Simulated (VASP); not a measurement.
All values below come from PBEsol GGA, VASP's PBE PAW potentials (set 64) (plane waves; VASP 6.6.1).

VASP ran on this input.

**INCAR**
```
ALGO=Normal
EDIFF=1E-6
EDIFFG=-0.02
ENCUT=520
GGA=PS
IBRION=2
ISIF=3
ISMEAR=0
LASPH=.TRUE.
LCHARG=.FALSE.
LMAXMIX=4
LREAL=.FALSE.
LWAVE=.FALSE.
NELM=100
NSW=60
PREC=Accurate
SIGMA=0.05
SYSTEM=SrTiO3
```

POSCAR:
```
SrTiO3
1
    3.8957750183     0.0000000000     0.0000000000
    0.0000000000     3.8957750183    -0.0000000000
   -0.0000000000     0.0000000000     3.8992201680
Sr Ti O
1 1 3
Direct
  0.0000000000   0.0000000000   0.0007724117
  0.5000000000   0.5000000000   0.4989592765
  0.5000000000   0.0000000000   0.5044358743
  0.0000000000   0.5000000000   0.5044358743
  0.5000000000   0.5000000000   0.0042005633
```

File KPOINTS:
```
Automatic mesh
0
Gamma
5 5 5
0 0 0
```

POTCAR, in this order: Sr_sv Ti_sv O (PBE.64 set). Program: vasp_std.

Task: What will the output report for the number of irreducible k-points (NKPTS), largest plane-wave count, number of space-group operations, FFT grid (NGX, NGY, NGZ)?

Result: 
```
Item                                          Result
--------------------------------------  ------------
number of irreducible k-points (NKPTS)            18
largest plane-wave count                        1600
number of space-group operations                   8
FFT grid (NGX, NGY, NGZ)                30 × 30 × 30
```

The compound is SrTiO3 in a perovskite cell with a slight polar tetragonal distortion (P4mm), not the ideal cubic form. It was relaxed first. The start is the result of an earlier pass.
